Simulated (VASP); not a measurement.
These are revTPSS meta-GGA, VASP's PBE PAW potentials (set 64) (plane waves; VASP) values and carry that method's errors.

VASP input:

POSCAR:
```
CsSnI3
1
    6.1792753922     0.0000000000     0.0000000000
   -0.0000000000     6.1792753922     0.0000000000
    0.0000000000     0.0000000000     6.1792753922
Cs Sn I
1 1 3
Direct
  0.0000000000   0.0000000000   0.0000000000
  0.5000000000   0.5000000000   0.5000000000
  0.5000000000   0.0000000000   0.5000000000
  0.0000000000   0.5000000000   0.5000000000
  0.5000000000   0.5000000000   0.0000000000
```

### INCAR
```
# general
SYSTEM  = CsSnI3
PREC    = Accurate
ENCUT   = 520   # plane-wave cut-off (eV)
LREAL   = .FALSE.
LASPH   = .TRUE.   # aspherical one-centre terms

# electronic loop
EDIFF   = 1E-6   # SCF stop (eV)
NELM    = 100   # most electronic steps
ALGO    = Normal   # blocked Davidson
LMAXMIX = 4   # l cut-off of mixed one-centre charges
LMIXTAU = .TRUE.

# smearing
ISMEAR  = 0
SIGMA   = 0.05   # width (eV)

# functional
METAGGA = RTPSS

# ions
IBRION  = 2   # conjugate gradients
NSW     = 60   # most ionic steps
ISIF    = 3
EDIFFG  = -0.02

# output
LWAVE   = .FALSE.
LCHARG  = .FALSE.
```

KPOINTS:
```
Automatic mesh
0
Gamma
4 4 4
0 0 0
```

POTCAR, in this order: Cs_sv Sn_d I (PBE.64 set). Program: vasp_std.

Output of the run:

**OSZICAR**
```
       N       E                     dE             d eps       ncg     rms          rms(c)
DAV:   1     0.456253642248E+03    0.45625E+03   -0.18748E+04   520   0.156E+03
DAV:   2     0.126331148242E+03   -0.32992E+03   -0.32350E+03   624   0.335E+02
DAV:   3     0.820342039804E+02   -0.44297E+02   -0.43429E+02   642   0.134E+02
DAV:   4     0.801283587164E+02   -0.19058E+01   -0.19016E+01   622   0.304E+01
DAV:   5     0.800763814355E+02   -0.51977E-01   -0.51953E-01   806   0.510E+00    0.639E+00
DAV:   6     0.828366589475E+02    0.27603E+01   -0.11868E+01   604   0.431E+01    0.305E+00
DAV:   7     0.856718116120E+02    0.28352E+01   -0.31084E+00   544   0.142E+01    0.138E+00
DAV:   8     0.858125772371E+02    0.14077E+00   -0.44683E-01   582   0.734E+00    0.139E+00
DAV:   9     0.857315885717E+02   -0.80989E-01   -0.62298E-01   600   0.626E+00    0.796E-01
DAV:  10     0.856990644926E+02   -0.32524E-01   -0.83906E-02   562   0.285E+00    0.670E-01
DAV:  11     0.856918526893E+02   -0.72118E-02   -0.73277E-03   636   0.877E-01    0.484E-01
DAV:  12     0.856934047564E+02    0.15521E-02   -0.16020E-02   538   0.813E-01    0.104E-01
DAV:  13     0.856922731436E+02   -0.11316E-02   -0.27885E-03   600   0.343E-01    0.125E-01
DAV:  14     0.856923926309E+02    0.11949E-03   -0.85344E-05   702   0.716E-02    0.173E-01
DAV:  15     0.856921685070E+02   -0.22412E-03   -0.90419E-04   536   0.286E-01    0.613E-02
DAV:  16     0.856920264425E+02   -0.14206E-03   -0.89024E-05   588   0.789E-02    0.471E-02
DAV:  17     0.856920121485E+02   -0.14294E-04   -0.10044E-05   576   0.255E-02    0.258E-02
DAV:  18     0.856920156271E+02    0.34785E-05   -0.21870E-05   540   0.449E-02    0.508E-03
DAV:  19     0.856920014927E+02   -0.14134E-04   -0.73810E-06   498   0.268E-02    0.966E-03
DAV:  20     0.856920008703E+02   -0.62246E-06   -0.10241E-06   398   0.944E-03
   1 F= 0.85692001E+02 E0= 0.85692001E+02  d E =0.856920E+02
       N       E                     dE             d eps       ncg     rms          rms(c)
DAV:   1     0.855254015087E+02   -0.16660E+00   -0.37646E+00   610   0.179E+01    0.219E+00
DAV:   2     0.856570422639E+02    0.13164E+00   -0.28192E-01   632   0.508E+00    0.891E-01
DAV:   3     0.856803899883E+02    0.23348E-01   -0.63991E-02   550   0.193E+00    0.378E-01
DAV:   4     0.856800339708E+02   -0.35602E-03   -0.14540E-02   536   0.108E+00    0.283E-01
DAV:   5     0.856812027543E+02    0.11688E-02   -0.81280E-03   532   0.919E-01    0.220E-01
DAV:   6     0.856802183869E+02   -0.98437E-03   -0.55684E-03   536   0.751E-01    0.220E-02
DAV:   7     0.856801386018E+02   -0.79785E-04   -0.28416E-04   560   0.124E-01    0.227E-02
DAV:   8     0.856801169395E+02   -0.21662E-04   -0.78944E-05   532   0.763E-02    0.143E-02
DAV:   9     0.856800989509E+02   -0.17989E-04   -0.46618E-05   568   0.677E-02    0.631E-03
DAV:  10     0.856800937033E+02   -0.52476E-05   -0.48305E-06   480   0.204E-02    0.165E-03
DAV:  11     0.856800915590E+02   -0.21444E-05   -0.34699E-06   458   0.188E-02    0.811E-04
DAV:  12     0.856800908730E+02   -0.68602E-06   -0.88619E-07   336   0.947E-03
   2 F= 0.85680091E+02 E0= 0.85680091E+02  d E =-.119100E-01
       N       E                     dE             d eps       ncg     rms          rms(c)
DAV:   1     0.856566561374E+02   -0.23435E-01   -0.54139E-01   610   0.666E+00    0.841E-01
DAV:   2     0.856758519094E+02    0.19196E-01   -0.41713E-02   632   0.195E+00    0.337E-01
DAV:   3     0.856791671667E+02    0.33153E-02   -0.91006E-03   538   0.717E-01    0.145E-01
DAV:   4     0.856791568558E+02   -0.10311E-04   -0.21643E-03   534   0.421E-01    0.107E-01
DAV:   5     0.856793358894E+02    0.17903E-03   -0.12151E-03   532   0.354E-01    0.829E-02
DAV:   6     0.856792395855E+02   -0.96304E-04   -0.81750E-04   532   0.288E-01    0.826E-03
DAV:   7     0.856792250677E+02   -0.14518E-04   -0.43612E-05   558   0.472E-02    0.873E-03
DAV:   8     0.856792218803E+02   -0.31874E-05   -0.11579E-05   530   0.292E-02    0.543E-03
DAV:   9     0.856792192742E+02   -0.26060E-05   -0.52068E-06   532   0.224E-02    0.247E-03
DAV:  10     0.856792174557E+02   -0.18185E-05   -0.69412E-07   340   0.808E-03    0.607E-04
DAV:  11     0.856792170717E+02   -0.38403E-06   -0.54381E-07   322   0.733E-03
   3 F= 0.85679217E+02 E0= 0.85679217E+02  d E =-.127838E-01
```

### OUTCAR
```
------------------------ aborting loop because EDIFF is reached ----------------------------------------
  FORCE on cell =-STRESS in cart. coord.  units (eV):
  Direction    XX          YY          ZZ          XY          YZ          ZX
  --------------------------------------------------------------------------------------
  Total       -0.0118634     -0.0118634     -0.0118634      0.0000000      0.0000000     -0.0000000
  in kB       -0.0779817     -0.0779817     -0.0779817      0.0000000      0.0000000     -0.0000000
  external PRESSURE =      -0.0779817 kB  Pullay stress =       0.0000000 kB
  volume of cell :      243.74
      direct lattice vectors                 reciprocal lattice vectors
     6.246587773  0.000000000 -0.000000000     0.160087401  0.000000000 -0.000000000
    -0.000000000  6.246587773 -0.000000000    -0.000000000  0.160087401 -0.000000000
     0.000000000  0.000000000  6.246587773     0.000000000  0.000000000  0.160087401
 POSITION                                       TOTAL-FORCE (eV/Angst)
 -----------------------------------------------------------------------------------
      0.00000      0.00000      0.00000        -0.000000     -0.000000      0.000000
      3.12329      3.12329      3.12329         0.000000      0.000000      0.000000
      3.12329      0.00000      3.12329        -0.000000     -0.000000      0.000000
      0.00000      3.12329      3.12329        -0.000000     -0.000000      0.000000
      3.12329      3.12329     -0.00000        -0.000000     -0.000000      0.000000
 -----------------------------------------------------------------------------------
    total drift:                                0.000000     -0.000000     -0.000000
  FREE ENERGIE OF THE ION-ELECTRON SYSTEM (eV)
  ---------------------------------------------------
  free  energy   TOTEN  =        85.6792170717 eV

  energy  without entropy=       85.6792170717  energy(sigma->0) =       85.67921707

 reached required accuracy - stopping structural energy minimisation
```
(Selected blocks of OUTCAR.)

CONTCAR:
```
CsSnI3
   1.00000000000000
     6.2465877728439514    0.0000000000000000   -0.0000000000000000
    -0.0000000000000000    6.2465877728439514   -0.0000000000000000
     0.0000000000000000    0.0000000000000000    6.2465877728439514
  Cs              Sn              I
     1     1     3
Direct
     0.0000000000000000    0.0000000000000000    0.0000000000000000
     0.5000000000000000    0.5000000000000000    0.5000000000000000
     0.5000000000000000    0.0000000000000000    0.5000000000000000
     0.0000000000000000    0.5000000000000000    0.5000000000000000
     0.5000000000000000    0.5000000000000000    0.0000000000000000
```

**OUTCAR**
```
 val. band max:        2.6042292744   @ k =   0.5000   0.5000   0.5000

 cond. band min:       3.0812209443   @ k =   0.5000   0.5000   0.5000


 Fermi energy:         2.8556065860

 k-point     1 :       0.0000    0.0000    0.0000
  band No.  band energies     occupation
      1     -19.8741      2.00000
      2     -19.5414      2.00000
      3     -19.5414      2.00000
      4     -19.5145      2.00000
      5     -19.5145      2.00000
      6     -19.5145      2.00000
      7     -10.6878      2.00000
      8      -9.9782      2.00000
      9      -9.9782      2.00000
     10      -6.5678      2.00000
     11      -6.5678      2.00000
     12      -6.5678      2.00000
     13      -3.5614      2.00000
     14      -2.0392      2.00000
     15      -2.0392      2.00000
     16      -2.0392      2.00000
     17       0.2694      2.00000
     18       0.2694      2.00000
     19       0.2694      2.00000
     20       0.4380      2.00000
     21       0.4380      2.00000
     22       0.4380      2.00000
     23       5.1502      0.00000
     24       6.0390      0.00000
     25       6.0390      0.00000
     26       6.2492      0.00000

 k-point     2 :       0.2500    0.0000    0.0000
  band No.  band energies     occupation
      1     -19.8739      2.00000
      2     -19.5413      2.00000
      3     -19.5406      2.00000
      4     -19.5145      2.00000
      5     -19.5145      2.00000
      6     -19.5145      2.00000
      7     -10.6114      2.00000
      8     -10.0693      2.00000
      9      -9.9767      2.00000
     10      -6.5647      2.00000
     11      -6.5647      2.00000
     12      -6.5584      2.00000
     13      -4.1178      2.00000
     14      -1.9817      2.00000
     15      -1.9817      2.00000
     16      -1.0406      2.00000
     17       0.1631      2.00000
     18       0.1631      2.00000
     19       0.1932      2.00000
     20       0.3629      2.00000
     21       0.3629      2.00000
     22       0.4638      2.00000
...
```

Energy and stress use the plane-wave basis of the starting cell. Unless said otherwise, spin-orbit coupling is left out, though it shifts the bands of the heavy elements here.

The compound is CsSnI3 in the cubic perovskite structure, the ideal cubic form; the compound distorts at low or room temperature. This run relaxes it. Symmetry was kept, so distortions that lower it aren't found. The start is the result of an earlier pass.
